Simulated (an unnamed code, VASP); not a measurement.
# SnSe in two plane-wave programs

Aim: how closely do two programs agree when they are given the same cell, functional and k mesh? The cell is generated by rule, not measured, and may not be a known phase. The cell is taken from a series of runs on this material, whose earlier steps may have relaxed, scaled, displaced or heated it; both programs get it as it stands.

Main program and level: unnamed code; plane waves, with VASP 6.6.1 beside it; LDA.

The structure was built from a prototype and need not be the compound's stable phase.

## (1) The structure

The structure is hexagonal, space group P6_3/mmc (No. 194). Conventional cell: a = 4.968 Å, b = 4.968 Å, c = 5.926 Å, α = 90.00°, β = 90.00°, γ = 120.00°. Sn has 5 Se at 2.87 to 2.96 Å nearest. Se has 5 Sn at 2.87 to 2.96 Å nearest. Farther neighbours and most contacts between anions are not listed. That group holds within 0.01 Å; judged at 0.001 Å it is P6_3mc (No. 186).

## (2) VASP: zone-centre phonons, LDA

Second derivatives magnify differences that forces hide, and they need a tight electronic threshold.

Lines of VASP's logs that name or quote its potential files are left out.

Contents of INCAR:

```
SYSTEM = SnSe
PREC = Accurate
ENCUT = 500
EDIFF = 1E-08
NELM = 120
ISMEAR = 0
SIGMA = 0.01
LREAL = .FALSE.
ALGO = Normal
GGA = CA
NBANDS = 26
LORBIT = 11
LWAVE = .FALSE.
LCHARG = .FALSE.
ISIF = 2
IBRION = 8
LASPH = .TRUE.
GGA_COMPAT = .FALSE.
EFERMI = MIDGAP
KPAR = 2
```

Contents of POSCAR:

```
SnSe
1.0
    4.9681846845      0.0000000000      0.0000000000
   -2.4840923423      4.3025741475      0.0000000000
    0.0000000000      0.0000000000      5.9259529860
Sn Se
2 2
Direct
    0.3333333333      0.6666666667      0.9376597717
    0.6666666667      0.3333333333      0.4376597717
    0.3333333333      0.6666666667      0.4373402283
    0.6666666667      0.3333333333      0.9373402283
```

Contents of KPOINTS:

```
Automatic mesh
0
Gamma
10 10 6
0 0 0
```

The projector-augmented-wave data sets are Sn_d and Se (LDA family, release 64).

Command:

```
$ mpirun -np 2 vasp_std
```

Log:

```text
[banner, memory and clock lines left out]
running    2 mpi-ranks, on    1 nodes
 distrk:  each k-point on    1 cores,    2 groups
 distr:  one band on    1 cores,    1 groups

 POSCAR found type information on POSCAR SnSe
 POSCAR found :  2 types and       4 ions
 LDA part: xc-table for (Slater(with rela. corr.)+CA(PZ))
 , standard interpolation
 POSCAR, INCAR and KPOINTS ok, starting setup
 FFT: planning ... GRIDC
 FFT: planning ... GRID_SOFT
 FFT: planning ... GRID
 WAVECAR not read
 entering main loop
       N       E                     dE             d eps       ncg     rms          rms(c)
DAV:   1     0.350600363690E+03    0.35060E+03   -0.19088E+04  2922   0.181E+03
DAV:   2     0.312638720919E+02   -0.31934E+03   -0.31293E+03  2960   0.452E+02
DAV:   3    -0.165416193306E+02   -0.47805E+02   -0.46784E+02  3662   0.161E+02
DAV:   4    -0.187300261314E+02   -0.21884E+01   -0.21786E+01  3258   0.361E+01
DAV:   5    -0.187910314095E+02   -0.61005E-01   -0.60925E-01  3780   0.654E+00    0.518E+00
DAV:   6    -0.183455662967E+02    0.44547E+00   -0.11008E+00  3720   0.513E+00    0.319E+00
DAV:   7    -0.183240383591E+02    0.21528E-01   -0.23521E-01  3680   0.184E+00    0.136E+00
DAV:   8    -0.183183454794E+02    0.56929E-02   -0.27384E-02  3490   0.113E+00    0.179E-01
DAV:   9    -0.183176853041E+02    0.66018E-03   -0.45771E-03  3436   0.430E-01    0.620E-02
DAV:  10    -0.183177772957E+02   -0.91992E-04   -0.43773E-04  3444   0.105E-01    0.288E-02
DAV:  11    -0.183177943325E+02   -0.17037E-04   -0.52367E-05  3954   0.388E-02    0.827E-03
DAV:  12    -0.183177948354E+02   -0.50285E-06   -0.69327E-06  3416   0.205E-02    0.314E-03
DAV:  13    -0.183177950144E+02   -0.17908E-06   -0.74368E-07  3352   0.518E-03    0.121E-03
DAV:  14    -0.183177950275E+02   -0.13057E-07   -0.14508E-07  3696   0.432E-03    0.265E-04
DAV:  15    -0.183177950289E+02   -0.13688E-08   -0.21915E-08  2408   0.634E-04
   1 F= -.18317795E+02 E0= -.18317795E+02  d E =-.663260-138
 Linear response reoptimize wavefunctions to high precision
DAV:   1    -0.183177950279E+02    0.97862E-09   -0.45324E-09  2002   0.370E-04
DAV:   2    -0.183177950280E+02   -0.67303E-10   -0.68157E-10  1588   0.187E-04
 Linear response DOF=           4
 Linear response progress:
  Degree of freedom:   1/  4
       N       E                     dE             d eps       ncg     rms          rms(c)
RMM:   1    -0.219471821213E+00   -0.21947E+00    0.38044E-01 19671   0.941E+00
RMM:   2    -0.224934499825E+00   -0.54627E-02   -0.16385E-02 27990   0.840E-01    0.590E-02
RMM:   3    -0.224895969353E+00    0.38530E-04   -0.13388E-03 29925   0.238E-01    0.262E-02
RMM:   4    -0.224721119207E+00    0.17485E-03   -0.10926E-04 30148   0.706E-02    0.118E-02
RMM:   5    -0.224684501981E+00    0.36617E-04   -0.11025E-05 30942   0.236E-02    0.516E-03
RMM:   6    -0.224676098803E+00    0.84032E-05   -0.17266E-06 31161   0.819E-03    0.130E-03
RMM:   7    -0.224681565427E+00   -0.54666E-05    0.23185E-08 32769   0.331E-03    0.591E-04
RMM:   8    -0.224681302678E+00    0.26275E-06   -0.66578E-09 30665   0.122E-03    0.716E-05
RMM:   9    -0.224681082534E+00    0.22014E-06    0.18937E-07 32696   0.569E-04    0.304E-05
RMM:  10    -0.224681312190E+00   -0.22966E-06    0.46035E-08 32529   0.256E-04    0.115E-05
RMM:  11    -0.224681356979E+00   -0.44789E-07    0.13789E-07 32826   0.131E-04    0.320E-06
RMM:  12    -0.224681388021E+00   -0.31042E-07    0.56396E-08 32843   0.774E-05    0.120E-06
RMM:  13    -0.224681383227E+00    0.47936E-08    0.60981E-08 32481   0.506E-05    0.984E-07
 first order change of Fermi-energy   0.84575E-04
 force on displaced ion       1 direction 1 :  -3.227   0.002   0.000
 Linear response progress:
  Degree of freedom:   2/  4
       N       E                     dE             d eps       ncg     rms          rms(c)
RMM:   1    -0.223868889714E+00   -0.22387E+00    0.37434E-01  4722   0.927E+00
RMM:   2    -0.229182524464E+00   -0.53136E-02   -0.16212E-02  6576   0.795E-01    0.730E-02
RMM:   3    -0.229033990543E+00    0.14853E-03   -0.13074E-03  6996   0.231E-01    0.364E-02
RMM:   4    -0.228788336846E+00    0.24565E-03   -0.18958E-04  7037   0.729E-02    0.122E-02
RMM:   5    -0.228743313924E+00    0.45023E-04   -0.12181E-05  7262   0.260E-02    0.421E-03
RMM:   6    -0.228743484692E+00   -0.17077E-06    0.68417E-06  7200   0.892E-03    0.140E-03
RMM:   7    -0.228749698354E+00   -0.62137E-05    0.11012E-05  7395   0.413E-03    0.566E-04
RMM:   8    -0.228747476396E+00    0.22220E-05    0.36189E-06  7280   0.198E-03    0.184E-04
RMM:   9    -0.228748573520E+00   -0.10971E-05    0.39973E-06  7631   0.939E-04    0.632E-05
RMM:  10    -0.228749159911E+00   -0.58639E-06    0.38892E-06  7545   0.482E-04    0.351E-05
RMM:  11    -0.228749645740E+00   -0.48583E-06    0.19160E-06  7784   0.259E-04    0.116E-05
RMM:  12    -0.228749709740E+00   -0.64000E-07    0.11613E-06  7798   0.146E-04    0.121E-05
RMM:  13    -0.228749785269E+00   -0.75529E-07    0.72854E-07  7641   0.904E-05    0.899E-06
RMM:  14    -0.228749851052E+00   -0.65783E-07    0.51472E-07  7694   0.612E-05    0.320E-06
RMM:  15    -0.228749870911E+00   -0.19859E-07    0.26158E-07  7238   0.432E-05    0.313E-06
RMM:  16    -0.228749899080E+00   -0.28169E-07    0.17769E-07  7408   0.348E-05    0.286E-07
RMM:  17    -0.228749905004E+00   -0.59237E-08    0.10251E-07  6097   0.287E-05    0.356E-07
RMM:  18    -0.228749910978E+00   -0.59748E-08    0.63141E-08  5771   0.257E-05    0.196E-07
 first order change of Fermi-energy   0.34363E-02
 force on displaced ion       1 direction 3 :   0.000  -0.000  -0.947
 Linear response progress:
  Degree of freedom:   3/  4
       N       E                     dE             d eps       ncg     rms          rms(c)
RMM:   1    -0.886839079858E-01   -0.88684E-01    0.89012E-02 32235   0.115E+00
RMM:   2    -0.875620668864E-01    0.11218E-02   -0.26934E-03 25159   0.225E-01    0.611E-02
RMM:   3    -0.877343335029E-01   -0.17227E-03   -0.19109E-04 29382   0.693E-02    0.306E-02
RMM:   4    -0.879345052264E-01   -0.20017E-03   -0.62575E-05 29098   0.417E-02    0.630E-03
RMM:   5    -0.879393420421E-01   -0.48368E-05   -0.43004E-06 30362   0.119E-02    0.325E-03
RMM:   6    -0.879347538366E-01    0.45882E-05    0.17041E-07 30725   0.295E-03    0.177E-03
RMM:   7    -0.879352105751E-01   -0.45674E-06    0.18625E-07 30909   0.870E-04    0.320E-04
RMM:   8    -0.879353663803E-01   -0.15581E-06    0.31854E-07 31453   0.287E-04    0.107E-04
RMM:   9    -0.879351632300E-01    0.20315E-06    0.31796E-07 31992   0.114E-04    0.205E-05
RMM:  10    -0.879351460421E-01    0.17188E-07    0.55470E-08 32108   0.483E-05    0.449E-06
RMM:  11    -0.879351565392E-01   -0.10497E-07   -0.25623E-08 30666   0.288E-05    0.297E-06
RMM:  12    -0.879351578471E-01   -0.13078E-08   -0.39551E-09 29709   0.221E-05    0.109E-06
 first order change of Fermi-energy   0.73736E-05
 force on displaced ion       3 direction 1 :  -2.757  -0.004  -0.000
 Linear response progress:
  Degree of freedom:   4/  4
       N       E                     dE             d eps       ncg     rms          rms(c)
RMM:   1    -0.929580151316E-01   -0.92958E-01    0.97980E-02  7366   0.107E+00
RMM:   2    -0.925764577550E-01    0.38156E-03   -0.25098E-03  6231   0.206E-01    0.736E-02
RMM:   3    -0.927562410335E-01   -0.17978E-03   -0.21857E-04  6885   0.629E-02    0.376E-02
RMM:   4    -0.930080064297E-01   -0.25177E-03   -0.55064E-05  6845   0.324E-02    0.761E-03
RMM:   5    -0.930487961777E-01   -0.40790E-04   -0.87467E-06  7162   0.100E-02    0.413E-03
RMM:   6    -0.930385249724E-01    0.10271E-04   -0.95820E-07  7072   0.251E-03    0.149E-03
RMM:   7    -0.930360791328E-01    0.24458E-05    0.37311E-07  7356   0.780E-04    0.498E-04
RMM:   8    -0.930353128030E-01    0.76633E-06    0.16624E-07  7041   0.282E-04    0.126E-04
RMM:   9    -0.930350749616E-01    0.23784E-06    0.21359E-07  7325   0.973E-05    0.170E-05
RMM:  10    -0.930349686262E-01    0.10634E-06    0.14683E-07  7523   0.404E-05    0.121E-05
RMM:  11    -0.930349909159E-01   -0.22290E-07   -0.43292E-08  7408   0.225E-05    0.548E-06
RMM:  12    -0.930349986244E-01   -0.77085E-08   -0.32667E-08  6872   0.178E-05    0.789E-07
 first order change of Fermi-energy   0.49938E-02
 force on displaced ion       3 direction 3 :   0.000  -0.000  -1.193
 Linear response finished
```

Hardware: 2 MPI ranks of Intel Xeon Platinum 8581C at 2.10GHz (Emerald Rapids), shared host.

Parts of OUTCAR (step 2):

```text
ion  position               nearest neighbor table
   1  0.333  0.667  0.938-   4 2.87   4 2.87   4 2.87   3 2.96   3 2.96
   2  0.667  0.333  0.438-   3 2.87   3 2.87   3 2.87   4 2.96   4 2.96
   3  0.333  0.667  0.437-   2 2.87   2 2.87   2 2.87   1 2.96   1 2.96
   4  0.667  0.333  0.937-   1 2.87   1 2.87   1 2.87   2 2.96   2 2.96

  LATTYP: Found a hexagonal cell.
 ALAT       =     4.9681846845
 C/A-ratio  =     1.1927803337

 Subroutine GETGRP returns: Found 12 space group operations
 (whereof  6 operations were pure point group operations)

The static configuration has the point symmetry C_3v.
 The point group associated with its full space group is C_6v.

 Found     56 irreducible k-points:

   k-points           NKPTS =     56   k-points in BZ     NKDIM =     56   number of bands    NBANDS=     26

   dimension x,y,z NGX =    36 NGY =   36 NGZ =   48
   dimension x,y,z NGXF=    72 NGYF=   72 NGZF=   96

   ENCUT  =  500.0 eV  36.75 Ry    6.06 a.u.   9.06  9.06 10.80*2*pi/ulx,y,z

   NELECT =      40.0000    total number of electrons

 k-points in reciprocal lattice and weights: Automatic mesh
   0.00000000  0.00000000  0.00000000       0.002
   0.10000000  0.00000000  0.00000000       0.010
   0.20000000  0.00000000  0.00000000       0.010
   0.30000000  0.00000000  0.00000000       0.010
   0.40000000  0.00000000  0.00000000       0.010
   0.50000000  0.00000000  0.00000000       0.005
   0.10000000  0.10000000  0.00000000       0.010
   0.20000000  0.10000000  0.00000000       0.020
   0.30000000  0.10000000  0.00000000       0.020
[...]
0.40000000  0.20000000  0.50000000       0.010
   0.30000000  0.30000000  0.50000000       0.010

 average (electrostatic) potential at core
       1-102.7137       2-102.7137       3 -60.3449       4 -60.3449

  Total        0.1470797      0.1470797      0.1811044     -0.0000000      0.0000000      0.0000000
  in kB        1.8602832      1.8602832      2.2906317     -0.0000000      0.0000000      0.0000000
  external PRESSURE =       2.0037327 kB  Pullay stress =       0.0000000 kB

  energy-cutoff  :      500.00
  volume of cell :      126.67
      direct lattice vectors                 reciprocal lattice vectors
     4.968184684  0.000000000  0.000000000     0.201280762  0.116209502  0.000000000
    -2.484092342  4.302574147  0.000000000     0.000000000  0.232419004  0.000000000
     0.000000000  0.000000000  5.925952986     0.000000000  0.000000000  0.168749229

 POSITION                                       TOTAL-FORCE (eV/Angst)
 -----------------------------------------------------------------------------------
     -0.00000      2.86838      5.55653         0.000000      0.000000     -0.000155
      2.48409      1.43419      2.59355        -0.000000      0.000000     -0.000155
     -0.00000      2.86838      2.59166        -0.000000     -0.000000      0.000155
      2.48409      1.43419      5.55463         0.000000      0.000000      0.000155
 -----------------------------------------------------------------------------------
    total drift:                               -0.000000      0.000000      0.000013

 Eigenvectors and eigenvalues of the dynamical matrix
 ----------------------------------------------------

   1 f  =    3.780792 THz    23.755416 2PiTHz  126.113643 cm-1    15.636092 meV
             X         Y         Z           dx          dy          dz
     -0.000000  2.868383  5.556528    -0.220524    0.390977    0.000000
      2.484092  1.434191  2.593551    -0.220524    0.390977   -0.000000
     -0.000000  2.868383  2.591658     0.268412   -0.475880   -0.000000
      2.484092  1.434191  5.554634     0.268412   -0.475880    0.000000

   2 f  =    3.780792 THz    23.755416 2PiTHz  126.113643 cm-1    15.636092 meV
             X         Y         Z           dx          dy          dz
     -0.000000  2.868383  5.556528     0.390977    0.220524   -0.000000
      2.484092  1.434191  2.593551     0.390977    0.220524   -0.000000
     -0.000000  2.868383  2.591658    -0.475880   -0.268412   -0.000000
      2.484092  1.434191  5.554634    -0.475880   -0.268412    0.000000

   3 f  =    3.752569 THz    23.578084 2PiTHz  125.172214 cm-1    15.519370 meV
             X         Y         Z           dx          dy          dz
     -0.000000  2.868383  5.556528    -0.235234    0.417061    0.000000
      2.484092  1.434191  2.593551     0.235234   -0.417061    0.000000
     -0.000000  2.868383  2.591658    -0.255615    0.453195   -0.000000
      2.484092  1.434191  5.554634     0.255615   -0.453195    0.000000

   4 f  =    3.752569 THz    23.578084 2PiTHz  125.172214 cm-1    15.519370 meV
             X         Y         Z           dx          dy          dz
     -0.000000  2.868383  5.556528     0.417061    0.235234   -0.000000
      2.484092  1.434191  2.593551    -0.417061   -0.235234    0.000000
     -0.000000  2.868383  2.591658     0.453195    0.255615   -0.000000
      2.484092  1.434191  5.554634    -0.453195   -0.255615    0.000000

   5 f  =    2.673299 THz    16.796836 2PiTHz   89.171671 cm-1    11.055873 meV
             X         Y         Z           dx          dy          dz
     -0.000000  2.868383  5.556528     0.000000   -0.000000    0.055563
      2.484092  1.434191  2.593551    -0.000000    0.000000   -0.055563
     -0.000000  2.868383  2.591658    -0.000000    0.000000   -0.704920
      2.484092  1.434191  5.554634    -0.000000    0.000000    0.704920

   6 f  =    1.926475 THz    12.104400 2PiTHz   64.260291 cm-1     7.967257 meV
             X         Y         Z           dx          dy          dz
     -0.000000  2.868383  5.556528     0.000000    0.000000    0.704920
      2.484092  1.434191  2.593551    -0.000000   -0.000000   -0.704920
     -0.000000  2.868383  2.591658    -0.000000   -0.000000    0.055563
      2.484092  1.434191  5.554634     0.000000    0.000000   -0.055563

   7 f  =    1.405398 THz     8.830374 2PiTHz   46.879023 cm-1     5.812255 meV
             X         Y         Z           dx          dy          dz
     -0.000000  2.868383  5.556528    -0.255628    0.453187   -0.000000
      2.484092  1.434191  2.593551     0.255628   -0.453187   -0.000000
     -0.000000  2.868383  2.591658     0.235247   -0.417054    0.000000
      2.484092  1.434191  5.554634    -0.235247    0.417054    0.000000

   8 f  =    1.405398 THz     8.830374 2PiTHz   46.879023 cm-1     5.812255 meV
             X         Y         Z           dx          dy          dz
     -0.000000  2.868383  5.556528    -0.453187   -0.255628    0.000000
      2.484092  1.434191  2.593551     0.453187    0.255628   -0.000000
     -0.000000  2.868383  2.591658     0.417054    0.235247   -0.000000
      2.484092  1.434191  5.554634    -0.417054   -0.235247   -0.000000

   9 f  =    0.652319 THz     4.098640 2PiTHz   21.759014 cm-1     2.697773 meV
             X         Y         Z           dx          dy          dz
     -0.000000  2.868383  5.556528    -0.000000    0.000000   -0.440269
      2.484092  1.434191  2.593551    -0.000000    0.000000   -0.440269
     -0.000000  2.868383  2.591658    -0.000000    0.000000    0.553320
      2.484092  1.434191  5.554634    -0.000000    0.000000    0.553320

  10 f/i=    0.007865 THz     0.049418 2PiTHz    0.262351 cm-1     0.032527 meV
             X         Y         Z           dx          dy          dz
     -0.000000  2.868383  5.556528     0.000000    0.000000    0.553320
      2.484092  1.434191  2.593551     0.000000    0.000000    0.553320
     -0.000000  2.868383  2.591658     0.000000    0.000000    0.440269
      2.484092  1.434191  5.554634     0.000000    0.000000    0.440269

  11 f/i=    0.013629 THz     0.085631 2PiTHz    0.454603 cm-1     0.056364 meV
             X         Y         Z           dx          dy          dz
     -0.000000  2.868383  5.556528     0.503646    0.211772   -0.000000
      2.484092  1.434191  2.593551     0.503646    0.211772   -0.000000
     -0.000000  2.868383  2.591658     0.413789    0.173989   -0.000000
      2.484092  1.434191  5.554634     0.413789    0.173989   -0.000000

  12 f/i=    0.013629 THz     0.085631 2PiTHz    0.454603 cm-1     0.056364 meV
             X         Y         Z           dx          dy          dz
     -0.000000  2.868383  5.556528    -0.211772    0.503646   -0.000000
      2.484092  1.434191  2.593551    -0.211772    0.503646   -0.000000
     -0.000000  2.868383  2.591658    -0.173989    0.413789   -0.000000
      2.484092  1.434191  5.554634    -0.173989    0.413789   -0.000000

 ELASTIC MODULI CONTR FROM IONIC RELAXATION (kBar)
 Direction    XX          YY          ZZ          XY          YZ          ZX
 --------------------------------------------------------------------------------
 XX         -61.1859     61.0164      0.3468      0.0000      0.0000     -0.0000
 YY          61.0164    -61.1859      0.3468      0.0000      0.0000      0.0000
 ZZ           0.3468      0.3468     -1.4196     -0.0000      0.0000      0.0000
 XY           0.0000      0.0000     -0.0000    -61.1011     -0.0000      0.0000
 YZ          -0.0000      0.0000      0.0000     -0.0000     -0.0070     -0.0000
 ZX          -0.0000      0.0000      0.0000     -0.0000     -0.0000     -0.0129
 --------------------------------------------------------------------------------
```

(Part 1 of 2 ends here.)

[Lines on the potential files, build, host, timing and source positions are cut from VASP's logs without a mark.]

[Logs are printed without paths, hosts, clocks, repeated set-up lines and the standing remarks that a program may print on its own settings, such as how far it seeks lower states.]

[Hosts, paths, dates, database ids (printed as entryN), source tags and the programs' standing remarks are cut or masked in the printed files.]

[VASP runs that did not converge can be left out without a line of their own.]
